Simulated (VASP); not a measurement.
The input files of a VASP run:

File POSCAR:
```
CdF2
1.0
  0.0000000000   2.6918780000   2.6918780000
  2.6918780000   0.0000000000   2.6918780000
  2.6918780000   2.6918780000   0.0000000000
Cd F
1 2
Cartesian
  0.0000000000   0.0000000000   0.0000000000
  1.3459390000   1.3459390000   1.3459390000
  4.0378170000   4.0378170000   4.0378170000
```

### INCAR
```
SYSTEM = CdF2
PREC = Accurate
ENCUT = 400
EDIFF = 1E-6
NELM = 100
ALGO = Normal
LREAL = .FALSE.
LASPH = .TRUE.
ISMEAR = 0
SIGMA = 0.01
GGA = PE
LMAXMIX = 4
LWAVE = .FALSE.
LCHARG = .FALSE.
ISIF = 2
LSORBIT = .TRUE.
LNONCOLLINEAR = .TRUE.
MAGMOM = 0.0 0.0 0.0 0.0 0.0 0.0 0.0 0.0 0.0
GGA_COMPAT = .FALSE.
LORBIT = 11
```

KPOINTS:
```
K-points
0
G
 7 7 7
```

POTCAR, in this order: Cd F (PBE.64 set). Program: vasp_ncl.

Problem. Translate this PBE+SOC calculation to Quantum ESPRESSO's pw.x.

Solution. One equivalent input (not run):
```
&CONTROL
  calculation = 'scf'
  pseudo_dir = './pseudo'
  outdir = './out'
  tprnfor = .true.
  tstress = .true.
/
&SYSTEM
  ibrav = 0
  nat = 3
  ntyp = 2
  ecutwfc = 102
  occupations = 'smearing'
  smearing = 'gaussian'
  degauss = 0.000735
  input_dft = 'pbe'
  noncolin = .true.
  lspinorb = .true.
/
&ELECTRONS
  conv_thr = 7.3e-08
  electron_maxstep = 100
/
ATOMIC_SPECIES
  Cd 112.414 Cd.upf
  F 18.998 F.upf
CELL_PARAMETERS angstrom
     0.0000000    2.6918780    2.6918780
     2.6918780    0.0000000    2.6918780
     2.6918780    2.6918780    0.0000000
ATOMIC_POSITIONS crystal
  Cd   0.0000000  0.0000000  0.0000000
  F    0.2500000  0.2500000  0.2500000
  F    0.7500000  0.7500000  0.7500000
K_POINTS automatic
  7 7 7 0 0 0
```
Limits of the translation: the potentials are each code's own (VASP's PAW set, PseudoDojo norm-conserving files, fully relativistic, in pw.x), so ENCUT and ecutwfc are chosen apart and not converted; conv_thr bounds pw.x's estimated SCF error, while EDIFF bounds the energy change between steps.

The structure comes from a computed database's CdF2 entry; how it stands against other phases isn't given here. The cell was not relaxed at this level. The run is one of a series of settings (GGA_COMPAT = .FALSE., LNONCOLLINEAR = .TRUE., LSORBIT = .TRUE., MAGMOM = 0.0 0.0 0.0 0.0 0.0 0.0 0.0 0.0 0.0, program vasp_ncl against the base run), some of them coarse on purpose.
